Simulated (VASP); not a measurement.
Output of a VASP run:

**OSZICAR**
```
       N       E                     dE             d eps       ncg     rms          rms(c)
DAV:   1     0.507008072029E+03    0.50701E+03   -0.30772E+04  1122   0.113E+03
DAV:   2    -0.410568884836E+02   -0.54806E+03   -0.53522E+03  1038   0.381E+02
DAV:   3    -0.662200866824E+02   -0.25163E+02   -0.24624E+02  1158   0.761E+01
DAV:   4    -0.666836639017E+02   -0.46358E+00   -0.46251E+00  1092   0.940E+00
DAV:   5    -0.666936867952E+02   -0.10023E-01   -0.10019E-01  1214   0.137E+00    0.323E+01
DAV:   6    -0.641514230571E+02    0.25423E+01   -0.21225E+01  1078   0.261E+01    0.756E+00
DAV:   7    -0.637315392983E+02    0.41988E+00   -0.29187E+00  1064   0.940E+00    0.745E+00
DAV:   8    -0.636260108864E+02    0.10553E+00   -0.39287E-01  1030   0.345E+00    0.757E-01
DAV:   9    -0.636245355367E+02    0.14753E-02   -0.17146E-02  1171   0.633E-01    0.475E-01
DAV:  10    -0.636239825458E+02    0.55299E-03   -0.26088E-03  1081   0.322E-01    0.121E-01
DAV:  11    -0.636239585685E+02    0.23977E-04   -0.25213E-04  1094   0.865E-02    0.535E-02
DAV:  12    -0.636239580451E+02    0.52336E-06   -0.14999E-05  1041   0.215E-02    0.116E-02
DAV:  13    -0.636239548922E+02    0.31529E-05   -0.24706E-06   697   0.919E-03    0.390E-03
DAV:  14    -0.636239545339E+02    0.35830E-06   -0.29961E-07   560   0.288E-03
   1 F= -.63623955E+02 E0= -.63623955E+02  d E =-.254223E-11
```

OUTCAR:
```
------------------------ aborting loop because EDIFF is reached ----------------------------------------
  FORCE on cell =-STRESS in cart. coord.  units (eV):
  Direction    XX          YY          ZZ          XY          YZ          ZX
  --------------------------------------------------------------------------------------
  Total        2.4735712      2.4735712      2.4735712      0.0000000      0.0000000      0.0000000
  in kB       37.9629202     37.9629202     37.9629202      0.0000000      0.0000000      0.0000000
  external PRESSURE =      37.9629202 kB  Pullay stress =       0.0000000 kB
  volume of cell :      104.39
      direct lattice vectors                 reciprocal lattice vectors
     4.708600000  0.000000000  0.000000000     0.212377352  0.000000000  0.000000000
     0.000000000  4.708600000  0.000000000     0.000000000  0.212377352  0.000000000
     0.000000000  0.000000000  4.708600000     0.000000000  0.000000000  0.212377352
 POSITION                                       TOTAL-FORCE (eV/Angst)
 -----------------------------------------------------------------------------------
      0.76477      1.58953      3.11907        -0.037418      0.037418     -0.037418
      1.58953      3.11907      0.76477         0.037418     -0.037418     -0.037418
      3.11907      0.76477      1.58953        -0.037418     -0.037418      0.037418
      3.94383      3.94383      3.94383         0.037418      0.037418      0.037418
      4.09926      2.96364      1.74496        -0.058763      0.058763     -0.058763
      2.96364      1.74496      4.09926         0.058763     -0.058763     -0.058763
      1.74496      4.09926      2.96364        -0.058763     -0.058763      0.058763
      0.60934      0.60934      0.60934         0.058763      0.058763      0.058763
 -----------------------------------------------------------------------------------
    total drift:                                0.000002      0.000001     -0.000000
  FREE ENERGIE OF THE ION-ELECTRON SYSTEM (eV)
  ---------------------------------------------------
  free  energy   TOTEN  =       -63.6239545339 eV

  energy  without entropy=      -63.6239545339  energy(sigma->0) =      -63.62395453
```
(Selected blocks of OUTCAR.)

File POSCAR:
```
SiRu
1
    4.7086000000     0.0000000000     0.0000000000
    0.0000000000     4.7086000000     0.0000000000
    0.0000000000     0.0000000000     4.7086000000
Si Ru
4 4
Direct
  0.1624200000   0.3375800000   0.6624200000
  0.3375800000   0.6624200000   0.1624200000
  0.6624200000   0.1624200000   0.3375800000
  0.8375800000   0.8375800000   0.8375800000
  0.8705900000   0.6294100000   0.3705900000
  0.6294100000   0.3705900000   0.8705900000
  0.3705900000   0.8705900000   0.6294100000
  0.1294100000   0.1294100000   0.1294100000
```

### Question
Reconstruct the remaining input files.

### Answer
Several could match; the one computed here: the input of the run itself, PBE GGA, plane waves, VASP's PBE PAW potentials (set 64).

### INCAR
```
SYSTEM = SiRu
PREC = Accurate
ENCUT = 300
EDIFF = 1E-6
NELM = 100
ALGO = Normal
LREAL = .FALSE.
LASPH = .TRUE.
ISMEAR = 0
SIGMA = 0.02
GGA = PE
LMAXMIX = 4
LWAVE = .FALSE.
LCHARG = .FALSE.
ISIF = 2
```

File KPOINTS:
```
Automatic mesh
0
gamma
  5 5 5
```

POTCAR, in this order: Si Ru_pv (PBE.64 set). Program: vasp_std.

At this cut-off the stress carries a Pulay error, which pulls relaxed volumes low.

The structure comes from a computed database's SiRu entry; how it stands against other phases isn't given here. The cell was not relaxed at this level. The run is one of a series of settings (KPOINTS 5×5×5 Γ-centred mesh against the base run), some of them coarse on purpose.
